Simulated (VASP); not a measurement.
# YP (P1) in VASP: further runs

Runs on YP. Level: r2SCAN. Tasks: single point.

Everything below comes from runs of VASP 6.6.1. Logs are shortened: lines on timing, memory, paths and dates and some standing lists are left out, and cuts for length are marked.

### 1 The cell of the first run

The typed cell holds 2 atoms: a = 4.036 Å, b = 4.030 Å, c = 4.029 Å, α = 60.13°, β = 60.23°, γ = 59.94°.

### 2 Single point, r2SCAN

Input file POSCAR:

```
YP
1.0
   -0.0061801000      2.8474477500      2.8606956800
    2.8446080600     -0.0007839800      2.8552995600
    2.8498795000      2.8473230700     -0.0060554200
P Y
1 1
Direct
    0.9390690000      0.0213990000      0.9114600000
    0.4923940000      0.4430540000      0.5266880000
```

Input file INCAR.step1:

```
SYSTEM = YP
ALGO     = Normal         ! electronic algorithm
EDIFF    = 1E-4           ! SCF threshold, eV
ENCUT    = 520            ! plane-wave cutoff, eV
GGA      = PE             ! functional
ISMEAR   = -1             ! smearing method
LASPH    = .True.         ! aspherical terms in the spheres
LCHARG   = .False.        ! write CHGCAR
LREAL    = .False.        ! projectors in reciprocal space
LWAVE    = .True.         ! write WAVECAR
NBANDS   = 15             ! bands
NELM     = 100            ! most SCF steps
PREC     = Accurate       ! precision mode
SIGMA    = 0.1            ! smearing width, eV
```

Input file INCAR.step2:

```
SYSTEM = YP
ALGO     = Normal         ! electronic algorithm
EDIFF    = 1E-7           ! SCF threshold, eV
ENCUT    = 520            ! plane-wave cutoff, eV
ISIF     = 2              ! what is computed and relaxed
ISMEAR   = -1             ! smearing method
ISTART   = 1            
LASPH    = .True.         ! aspherical terms in the spheres
LCHARG   = .True.         ! write CHGCAR
LELF     = .True.         ! ELF
LMIXTAU  = .True.       
LREAL    = .False.        ! projectors in reciprocal space
LVHAR    = .True.       
LWAVE    = .False.        ! write WAVECAR
METAGGA  = R2SCAN         ! meta-GGA
NBANDS   = 15             ! bands
NELM     = 100            ! most SCF steps
PREC     = Accurate       ! precision mode
SIGMA    = 0.1            ! smearing width, eV
```

Input file KPOINTS:

```
k-points
0
Gamma
  6 6 6
  0 0 0
```

Potentials or basis: VASP PAW PBE potentials, release 64 (P, Y_sv).

Run with:

```
$ cat potpaw_PBE.64/P/POTCAR potpaw_PBE.64/Y_sv/POTCAR > POTCAR
$ cp INCAR.step1 INCAR
$ mpirun -np 1 vasp_std > vasp.out
$ cp INCAR.step2 INCAR
$ mpirun -np 1 vasp_std > vasp.out
```

OUTCAR:

```text
SYSTEM = YP
   EDIFF = 1E-7
   ENCUT = 520
   ISIF = 2
   ISMEAR = -1
   ISTART = 1
   LASPH = .True.
   LREAL = .False.
   METAGGA = R2SCAN
   NELM = 100
   PREC = Accurate

 ion  position               nearest neighbor table
   1  0.939  0.021  0.911-   2 2.37   2 2.79   2 2.83   2 2.97   2 3.00   2 3.33
   2  0.492  0.443  0.527-   1 2.37   1 2.79   1 2.83   1 2.97   1 3.00   1 3.33

  LATTYP: Found a triclinic cell.
 ALAT       =     4.0362825293
 B/A-ratio  =     1.4110892558
 C/A-ratio  =     1.0025674090
 COS(alpha) =     0.0000614052
 COS(beta)  =     0.5031962929
 COS(gamma) =     0.7053811309

  Lattice vectors:

 A1 = (  -0.0061801000,   2.8474477500,   2.8606956800)
 A2 = (  -0.0009086600,   5.6955548000,  -0.0006593000)
 A3 = (  -2.8560596000,   0.0001246800,   2.8667511000)

Analysis of symmetry for initial positions (statically):
=====================================================================
 Subroutine PRICEL returns:
 Original cell was already a primitive cell.

 Routine SETGRP: Setting up the symmetry group for a
 triclinic supercell.

 Subroutine GETGRP returns: Found  1 space group operations
 (whereof  1 operations were pure point group operations)
 out of a pool of  2 trial point group operations.

The static configuration has the point symmetry C_1 .

Analysis of symmetry for dynamics (positions and initial velocities):
=====================================================================
 Subroutine PRICEL returns:
 Original cell was already a primitive cell.

 Routine SETGRP: Setting up the symmetry group for a
 triclinic supercell.

 Subroutine GETGRP returns: Found  1 space group operations
 (whereof  1 operations were pure point group operations)
 out of a pool of  2 trial point group operations.

The dynamic configuration has the point symmetry C_1 .

 Subroutine INISYM returns: Found  1 space group operations
 (whereof  1 operations are pure point group operations),
 and found     1 'primitive' translations

----------------------------------------------------------------------------------------

                                     Primitive cell

  volume of cell :      46.4464

  direct lattice vectors                    reciprocal lattice vectors
    -0.006180100  2.847447750  2.860695680    -0.175039663  0.175567787  0.174432443
     2.844608060 -0.000783980  2.855299560     0.175741801 -0.175527215  0.175094009
     2.849879500  2.847323070 -0.006055420     0.175095717  0.175583268 -0.174391871

  length of vectors
[... 85 lines left out ...]
   NSW    =      0    number of steps for IOM
   IBRION =     -1    ionic relax: 0-MD 1-quasi-New 2-CG
   NFREE  =      0    steps in history (QN), initial steepest desc. (CG)
   ISIF   =      2    stress and relaxation
   ISYM   =      2    0-nonsym 1-usesym 2-fastsym
   POTIM  = 0.5000    time-step for ionic-motion
   TEBEG  =    0.0;   TEEND  =   0.0 temperature during run
   PSTRESS=    0.0 pullay stress
   NELECT =      16.0000    total number of electrons
   NUPDOWN=      -1.0000    fix difference up-down
   EMIN   =  10.00;   EMAX   =-10.00  energy-range for DOS
   EFERMI =   0.00;   METHOD = LEGACY
   ISMEAR =    -1;   SIGMA  =   0.10  broadening in eV -4-tet -1-fermi 0-gaus
   EFERMI_NEDOS =   21; number of points for ismear=-14 and -15
   IALGO  =     38    algorithm
   IMIX   =      4    mixing-type and parameters
     AMIX     =   0.40;   BMIX     =  1.00
     AMIX_MAG =   1.60;   BMIX_MAG =  1.00
  volume/ion in A,a.u.               =      23.22       156.72
  Fermi-wavevector in a.u.,A,eV,Ry     =   1.147619  2.168685 17.919261  1.317029
  Thomas-Fermi vector in A             =   2.284298
   LORBIT       =      0    0 simple, 1 ext, 2 COOP (PROOUT), +10 PAW based schemes
   METAGGA = R2SCAN    functional components
   LHFCALC =     F    Hartree Fock is set to
   AEXX    =    0.0000 exact exchange contribution
   IVDW    =     0    specifies the selected vdW correction
   LEPSILON=     F    determine dielectric tensor
   LRPA    =     F    only Hartree local field effects (RPA)
 non-spin polarized calculation
  energy-cutoff  :      520.00
  volume of cell :       46.45
 maximum number of plane-waves:      1269
   NGX = 15   NGY = 15   NGZ = 15

 number of electron      15.9999999 magnetization

 Free energy of the ion-electron system (eV)
  ---------------------------------------------------
  ext. energy  EPLUGINS =         0.00000000
  ---------------------------------------------------
  free energy    TOTEN  =       -32.23276506 eV

  energy without entropy =      -32.23197195  energy(sigma->0) =      -32.23236850

 E-fermi :   4.1318     XC(G=0): -10.4302

 val. band max:        3.6565568659   @ k =   0.0000   0.1667   0.1667
 cond. band min:       4.3886127738   @ k =   0.5000  -0.0000   0.5000
 fundamental gap:      0.7320559078
 Fermi energy:         4.1318349354

 k-point     1 :       0.0000    0.0000    0.0000
  band No.  band energies     occupation
      1     -39.2344      2.00000
      2     -18.6525      2.00000
      3     -18.5143      2.00000
      4     -18.5119      2.00000
      5      -6.4634      2.00000
      6       3.4479      1.99786
      7       3.4962      1.99653
      8       3.5421      1.99452
      9       6.2197      0.00000
     10       6.7848      0.00000
     11       7.4575      0.00000
     12       7.4972      0.00000
     13       8.4622      0.00000
     14       9.1617      0.00000
[... 401 lines left out ...]
      2     -18.8563      2.00000
      3     -18.6147      2.00000
      4     -18.5567      2.00000
      5      -5.0349      2.00000
      6       0.5600      2.00000
      7       2.3975      2.00000
      8       2.5887      2.00000
      9       6.9125      0.00000
     10       8.1453      0.00000
     11       8.6402      0.00000
     12       9.3335      0.00000
     13      10.0029      0.00000
     14      12.5085      0.00000
     15      13.9197      0.00000

 [... further k-points ...]
[... 5 lines left out ...]
  --------------------------------------------------------------------------------------
  -------------------------------------------------------------------------------------
  Total       -0.3197581      7.1849987     -0.6267678     -0.5351761      0.3597111      0.1091812
  in kB      -11.0301250    247.8480890    -21.6204928    -18.4610160     12.4083125      3.7662287
  external PRESSURE =      71.7324904 kB  Pullay stress =       0.0000000 kB

 VOLUME and BASIS-vectors are now :
 -----------------------------------------------------------------------------
  energy-cutoff  :      520.00
  volume of cell :       46.45
      direct lattice vectors                 reciprocal lattice vectors
    -0.006180100  2.847447750  2.860695680    -0.175039663  0.175567787  0.174432443
     2.844608060 -0.000783980  2.855299560     0.175741801 -0.175527215  0.175094009
     2.849879500  2.847323070 -0.006055420     0.175095717  0.175583268 -0.174391871

 POSITION                                       TOTAL-FORCE (eV/Angst)
 -----------------------------------------------------------------------------------
      2.65262      5.26915      2.74197         0.275332      4.124880     -0.165464
      2.75827      2.90137      2.67045        -0.275332     -4.124880      0.165464
 -----------------------------------------------------------------------------------
    total drift:                                0.000186      0.000232      0.000124

  FREE ENERGIE OF THE ION-ELECTRON SYSTEM (eV)
  ---------------------------------------------------
  free  energy   TOTEN  =       -32.2327650602 eV

  energy  without entropy=      -32.2319719496  energy(sigma->0) =      -32.23236850
```

OUTCAR.step1:

```text
SYSTEM = YP
   EDIFF = 1E-4
   ENCUT = 520
   GGA = PE
   ISMEAR = -1
   LASPH = .True.
   LREAL = .False.
[... 656 lines left out ...]
      2.65262      5.26915      2.74197         0.250530      3.984114     -0.149180
      2.75827      2.90137      2.67045        -0.250530     -3.984114      0.149180
 -----------------------------------------------------------------------------------
    total drift:                                0.000345      0.001101     -0.000162

  FREE ENERGIE OF THE ION-ELECTRON SYSTEM (eV)
  ---------------------------------------------------
  free  energy   TOTEN  =       -14.3630654589 eV

  energy  without entropy=      -14.3609911802  energy(sigma->0) =      -14.36202832
```

OSZICAR.step1:

```text
N       E                     dE             d eps       ncg     rms          rms(c)
DAV:   1     0.496795336727E+02    0.49680E+02   -0.72842E+03  3360   0.967E+02
DAV:   2    -0.119698967046E+02   -0.61649E+02   -0.57696E+02  4498   0.205E+02
DAV:   3    -0.155528798171E+02   -0.35830E+01   -0.35497E+01  5499   0.352E+01
DAV:   4    -0.156475679999E+02   -0.94688E-01   -0.94660E-01  3979   0.562E+00
DAV:   5    -0.156506336017E+02   -0.30656E-02   -0.30655E-02  4855   0.780E-01    0.329E+01
DAV:   6    -0.144158660901E+02    0.12348E+01   -0.18091E+00  3871   0.812E+00    0.228E+01
DAV:   7    -0.143771462955E+02    0.38720E-01   -0.63182E-01  4915   0.491E+00    0.708E+00
DAV:   8    -0.143647174269E+02    0.12429E-01   -0.12690E-01  3906   0.226E+00    0.553E-01
DAV:   9    -0.143631435046E+02    0.15739E-02   -0.91842E-03  3717   0.664E-01    0.329E-01
DAV:  10    -0.143630391712E+02    0.10433E-03   -0.64216E-04  4382   0.217E-01    0.238E-01
DAV:  11    -0.143630654589E+02   -0.26288E-04   -0.14238E-04  3202   0.978E-02
   1 F= -.14363065E+02 E0= -.14362028E+02  d E =-.207428E-02
```

Wall time 3.4 min (1 thread of AMD EPYC 9R45 (Zen 5), shared host); peak memory 0.21 GiB.

Results:

```
Free energy            : -32.2328 eV
Pressure               : 7.2 GPa
Largest force          : 4.137 eV/Å
Band gap on the k mesh : 0.73 eV (least direct gap 0.95 eV)
```

Forces in eV/Å, atoms in the order of the input:
```
P    0.275  4.125 -0.165
Y   -0.275 -4.125  0.165
```

Stress tensor (GPa, compression positive):
```
-1.10 -1.85  0.38
-1.85 24.78  1.24
 0.38  1.24 -2.16
```

Levels at points of the mesh, in eV from the valence-band top:
```
           k point  band 6  band 7  band 8  band 9  band 10  band 11
(0.00, 0.00, 0.00)   -0.21   -0.16   -0.11    2.56     3.13     3.80
(0.50, 0.00, 0.00)   -3.60   -1.30   -1.08    3.85     4.76     4.88
(0.00, 0.50, 0.00)   -3.60   -1.42   -1.17    4.02     4.67     5.00
(0.50, 0.50, 0.00)   -2.19   -1.59   -0.31    2.15     4.63     5.42
(0.00, 0.00, 0.50)   -3.60   -1.51   -1.44    4.32     4.93     4.98
(0.50, 0.00, 0.50)   -1.80   -0.45   -0.22    0.73     4.48     4.50
(0.00, 0.50, 0.50)   -2.16   -1.58   -0.30    2.10     4.61     5.38
(0.50, 0.50, 0.50)   -3.60   -1.46   -1.25    4.10     4.71     5.02
```

Caveat: the cell stands under pressure; the PAW data sets were made with another functional, which shifts forces and pressure a little. A k mesh can miss the band edges.

### 3 Single point, r2SCAN

POSCAR is that of step 2.

Input file INCAR.step1:

```
PREC = Accurate
ENCUT = 520
ISMEAR = -1
SIGMA = 0.1
LREAL = False
LASPH = True
NELM = 100
NBANDS = 15
GGA = PE
ALGO = Normal
EDIFF = 1E-4
LWAVE = True
LCHARG = False
```

Input file INCAR.step2:

```
PREC = Accurate
ENCUT = 520
EDIFF = 1E-6
ISMEAR = -1
SIGMA = 0.1
LREAL = False
LASPH = True
NELM = 100
ALGO = Normal
ISIF = 2
LWAVE = False
LCHARG = False
METAGGA = R2SCAN
LMIXTAU = True
NBANDS = 15
ISTART = 1
```

Input file KPOINTS:

```
regular mesh
0
Gamma
  6 6 6
```

Potentials or basis: VASP PAW PBE potentials, release 64 (P, Y_sv).

Run with:

```
$ cat potpaw_PBE.64/P/POTCAR potpaw_PBE.64/Y_sv/POTCAR > POTCAR
$ cp INCAR.step1 INCAR
$ mpirun -np 1 vasp_std > vasp.out
$ cp INCAR.step2 INCAR
$ mpirun -np 1 vasp_std > vasp.out
```

OUTCAR:

```text
PREC = Accurate
   ENCUT = 520
   EDIFF = 1E-6
   ISMEAR = -1
   LREAL = False
   LASPH = True
   NELM = 100
   ISIF = 2
   METAGGA = R2SCAN
   ISTART = 1

 ion  position               nearest neighbor table
   1  0.939  0.021  0.911-   2 2.37   2 2.79   2 2.83   2 2.97   2 3.00   2 3.33
   2  0.492  0.443  0.527-   1 2.37   1 2.79   1 2.83   1 2.97   1 3.00   1 3.33

  LATTYP: Found a triclinic cell.
 ALAT       =     4.0362825293
 B/A-ratio  =     1.4110892558
[... 614 lines left out ...]
      8       2.5887      2.00000
      9       6.9125      0.00000
     10       8.1453      0.00000
     11       8.6402      0.00000
     12       9.3335      0.00000
     13      10.0029      0.00000
     14      12.5085      0.00000
     15      13.9197      0.00000

 [... further k-points ...]
[... 5 lines left out ...]
  --------------------------------------------------------------------------------------
  -------------------------------------------------------------------------------------
  Total       -0.3187773      7.1859993     -0.6257896     -0.5351913      0.3597164      0.1091730
  in kB      -10.9962914    247.8826029    -21.5867480    -18.4615389     12.4084956      3.7659455
  external PRESSURE =      71.7665212 kB  Pullay stress =       0.0000000 kB

 VOLUME and BASIS-vectors are now :
 -----------------------------------------------------------------------------
  energy-cutoff  :      520.00
  volume of cell :       46.45
      direct lattice vectors                 reciprocal lattice vectors
    -0.006180100  2.847447750  2.860695680    -0.175039663  0.175567787  0.174432443
     2.844608060 -0.000783980  2.855299560     0.175741801 -0.175527215  0.175094009
     2.849879500  2.847323070 -0.006055420     0.175095717  0.175583268 -0.174391871

 POSITION                                       TOTAL-FORCE (eV/Angst)
 -----------------------------------------------------------------------------------
      2.65262      5.26915      2.74197         0.275325      4.124851     -0.165460
      2.75827      2.90137      2.67045        -0.275325     -4.124851      0.165460
 -----------------------------------------------------------------------------------
    total drift:                                0.000180      0.000185      0.000134

  FREE ENERGIE OF THE ION-ELECTRON SYSTEM (eV)
  ---------------------------------------------------
  free  energy   TOTEN  =       -32.2327650750 eV

  energy  without entropy=      -32.2319719696  energy(sigma->0) =      -32.23236852
```

OUTCAR.step1:

```text
PREC = Accurate
   ENCUT = 520
   ISMEAR = -1
   LREAL = False
   LASPH = True
[... 657 lines left out ...]
      2.65262      5.26915      2.74197         0.250530      3.984114     -0.149180
      2.75827      2.90137      2.67045        -0.250530     -3.984114      0.149180
 -----------------------------------------------------------------------------------
    total drift:                                0.000345      0.001101     -0.000162

  FREE ENERGIE OF THE ION-ELECTRON SYSTEM (eV)
  ---------------------------------------------------
  free  energy   TOTEN  =       -14.3630654589 eV

  energy  without entropy=      -14.3609911802  energy(sigma->0) =      -14.36202832
```

OSZICAR.step1:

```text
N       E                     dE             d eps       ncg     rms          rms(c)
DAV:   1     0.496795336727E+02    0.49680E+02   -0.72842E+03  3360   0.967E+02
DAV:   2    -0.119698967046E+02   -0.61649E+02   -0.57696E+02  4498   0.205E+02
DAV:   3    -0.155528798171E+02   -0.35830E+01   -0.35497E+01  5499   0.352E+01
DAV:   4    -0.156475679999E+02   -0.94688E-01   -0.94660E-01  3979   0.562E+00
DAV:   5    -0.156506336017E+02   -0.30656E-02   -0.30655E-02  4855   0.780E-01    0.329E+01
DAV:   6    -0.144158660901E+02    0.12348E+01   -0.18091E+00  3871   0.812E+00    0.228E+01
DAV:   7    -0.143771462955E+02    0.38720E-01   -0.63182E-01  4915   0.491E+00    0.708E+00
DAV:   8    -0.143647174269E+02    0.12429E-01   -0.12690E-01  3906   0.226E+00    0.553E-01
DAV:   9    -0.143631435046E+02    0.15739E-02   -0.91842E-03  3717   0.664E-01    0.329E-01
DAV:  10    -0.143630391712E+02    0.10433E-03   -0.64216E-04  4382   0.217E-01    0.238E-01
DAV:  11    -0.143630654589E+02   -0.26288E-04   -0.14238E-04  3202   0.978E-02
   1 F= -.14363065E+02 E0= -.14362028E+02  d E =-.207428E-02
```

Run time: 3 min. Hardware: 1 thread of AMD EPYC 9R45 (Zen 5), shared host; peak memory 0.21 GiB.

What came out:

```yaml
Free_energy: -32.2328 eV
Pressure: 7.2 GPa
Largest_force: 4.137 eV/Å
Band_gap_on_the_k_mesh: 0.73 eV (least direct gap 0.95 eV)
```

Forces on the atoms (eV/Å):
```
P    0.275  4.125 -0.165
Y   -0.275 -4.125  0.165
```

Stress tensor (GPa, compression positive):
```
-1.10 -1.85  0.38
-1.85 24.79  1.24
 0.38  1.24 -2.16
```

Levels at points of the mesh, in eV from the valence-band top:
```tsv
k point	band 4	band 5	band 6	band 7	band 8	band 9	band 10	band 11	band 12	band 13
(0.00, 0.00, 0.00)	-22.17	-10.12	-0.21	-0.16	-0.11	2.56	3.13	3.80	3.84	4.81
(0.50, 0.00, 0.00)	-22.20	-8.57	-3.60	-1.30	-1.08	3.85	4.76	4.88	5.46	6.79
(0.00, 0.50, 0.00)	-22.20	-8.59	-3.60	-1.42	-1.17	4.02	4.67	5.00	5.56	7.13
(0.50, 0.50, 0.00)	-22.24	-9.05	-2.19	-1.59	-0.31	2.15	4.63	5.42	5.79	5.94
(0.00, 0.00, 0.50)	-22.20	-8.64	-3.60	-1.51	-1.44	4.32	4.93	4.98	5.71	7.42
(0.50, 0.00, 0.50)	-22.26	-9.01	-1.80	-0.45	-0.22	0.73	4.48	4.50	5.70	5.74
(0.00, 0.50, 0.50)	-22.25	-9.04	-2.16	-1.58	-0.30	2.10	4.61	5.38	5.83	5.92
(0.50, 0.50, 0.50)	-22.20	-8.60	-3.60	-1.46	-1.25	4.10	4.71	5.02	5.60	7.25
```

Caveat: the cell stands under pressure; the PAW data sets were made with another functional, which shifts forces and pressure a little. A k mesh can miss the band edges.
